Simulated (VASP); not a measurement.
ZrSeS: single point with PBE+D3(BJ)

Slab: ZrSeS, a slab with vacuum.

```xyz
3
Lattice="3.7061 0.0000 0.0000 -1.8530 3.2095 0.0000 0.0000 0.0000 32.0000" Properties=species:S:1:pos:R:3 pbc="T T T"
Zr    0.0000    0.0000   16.0827
S     0.0000    2.1397   17.4819
Se    1.8530    1.0698   14.4354
```

The cell was built by a generator and needn't be a form met in nature.

```yaml
Program: VASP 6.6.1
Task: single point
Functional: PBE
Dispersion: D3(BJ)
Potentials_or_basis: VASP PAW PBE potentials, release 64 (Zr_sv, S, Se)
Cutoff: 520 eV
k_mesh: 6 × 6 × 1
Occupations: gaussian, width 0.1 eV
Spin: no spin polarisation
Dipole_correction: yes
Further_INCAR_settings: ALGO = Fast; EDIFF = 1e-07; NBANDS = 19
```

```yaml
Largest_force: 0.023 eV/Å
Band_gap_on_the_k_mesh: 0.62 eV, indirect (least direct gap 1.23 eV)
Dispersion_energy_per_atom: -0.259 eV
Ionisation_potential_of_the_upper_face: 5.75 eV
```

Forces in eV/Å, atoms in the order of the input:
```
Zr   0.000  0.000 -0.018
S    0.000  0.000 -0.005
Se   0.000  0.000  0.023
```

Levels at points of the mesh, in eV from the valence-band top:
| k point | band 8 | band 9 | band 10 | band 11 | band 12 | band 13 | band 14 | band 15 | band 16 | band 17 |
| --- | --- | --- | --- | --- | --- | --- | --- | --- | --- | --- |
| (0.00, 0.00, 0.00) | -2.87 | -2.87 | -1.22 | 0.00 | 0.00 | 1.23 | 1.23 | 1.98 | 4.71 | 4.80 |
| (0.50, 0.00, 0.00) | -3.17 | -2.73 | -2.65 | -1.52 | -1.02 | 0.62 | 2.87 | 3.19 | 5.01 | 5.41 |

Run time: 2.4 min on 1 thread of Intel(R) Xeon(R) Platinum 8259CL CPU @ 2.50GHz (Skylake/Cascade Lake), with other jobs on the host, peak memory 0.45 GiB.

PBE gaps usually lie below the measured ones, often by a third to a half.
